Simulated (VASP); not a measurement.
A cell of CdSe (zinc blende) near equilibrium:

```xyz
2
Lattice="0.0000 3.0957 3.0957 3.0957 0.0000 3.0957 3.0957 3.0957 0.0000" Properties=species:S:1:pos:R:3 pbc="T T T"
Cd     3.0957     6.1913     3.0957
Se     1.5478     1.5478     1.5478
```

Level of theory: PBE GGA, VASP's PBE PAW potentials (set 64) (plane waves; VASP).

```
run               ΔE (meV/atom)   σxx   σyy   σzz  largest shear component, with its sign (GPa)  gap (eV)
----------------  -------------  ----  ----  ----  --------------------------------------------  --------
as it is                    0.0  0.32  0.32  0.32                                          0.00      0.50
after one change            1.5  0.35  0.35  0.35                                          0.78      0.47
```
Both runs are single points with the atoms at the same fractional coordinates, not relaxed after the change. Stress is in GPa, positive when the cell is compressed; gaps are those on the k-mesh, and 0.00 means metallic.

Q: What was changed between the two runs?
A. shear strain γ_xz = -2.0 %
B. shear strain γ_xy = -0.5 %
C. biaxial strain of +0.5 % in the yz plane
D. biaxial strain of +3.0 % in the xy plane

A: A, shear strain γ_xz = -2.0 %

The compound is CdSe in the zinc blende structure, whereas wurtzite is the usual form.
